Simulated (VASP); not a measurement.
The input files of a VASP run:

INCAR:
```
# general
SYSTEM  = WO3
PREC    = Accurate
ENCUT   = 500
LREAL   = F   # projection in real space or not
LASPH   = T   # aspherical one-centre terms

# electronic loop
EDIFF   = 1E-6
NELM    = 100   # most electronic steps
ALGO    = Normal   # blocked Davidson
LMAXMIX = 6

# smearing
ISMEAR  = 0   # Gaussian
SIGMA   = 0.05

# functional
GGA     = PE

# output
LWAVE   = F
LCHARG  = T
```

File KPOINTS:
```
Regular mesh
0
G
  5 5 5
0 0 0
```

POSCAR:
```
WO3
1
    3.8344406782     0.0000000000     0.0000000000
    0.0000000000     3.8344406782     0.0000000000
    0.0000000000     0.0000000000     3.8344406782
W O
1 3
Direct
  0.0000000000   0.0000000000   0.0000000000
  0.0000000000   0.0000000000   0.5000000000
  0.5000000000   0.0000000000   0.0000000000
  0.0000000000   0.5000000000   0.0000000000
```

POTCAR, in this order: W_sv O (PBE.64 set). Program: vasp_std.

### Question
Write an equivalent input for the unnamed code.

### Answer
One equivalent input (not run):
Unnamed-code input:
```yaml
crystal:
  lattice:
    - [3.8344407, 0.0000000, 0.0000000]
    - [0.0000000, 3.8344407, 0.0000000]
    - [0.0000000, 0.0000000, 3.8344407]
  atoms:
    - { symbol: W, position: [0.0000000, 0.0000000, 0.0000000] }
    - { symbol: O, position: [0.0000000, 0.0000000, 0.5000000] }
    - { symbol: O, position: [0.5000000, 0.0000000, 0.0000000] }
    - { symbol: O, position: [0.0000000, 0.5000000, 0.0000000] }
kpoints:
  mp_grid: { grid: [5, 5, 5] }
hamiltonian:
  xc: pbe
  pseudopotentials: { kind: paw }
scf:
  occupations: { method: gaussian, width: 0.05 }
  max_iter: 100
output: { forces: true, stress: true, eigenvalues: true }
```
Limits of the translation: each code has its own PAW files, so the cut-off isn't converted (ENCUT is set for VASP's; basis.ecutwfc is left out, and the unnamed code then takes the one that its files recommend); the unnamed code stops its SCF on the density residual and VASP on the energy change (EDIFF).

The structure comes from a computed database's WO3 entry (Pm-3m); how it stands against other phases isn't given here. It was relaxed first.
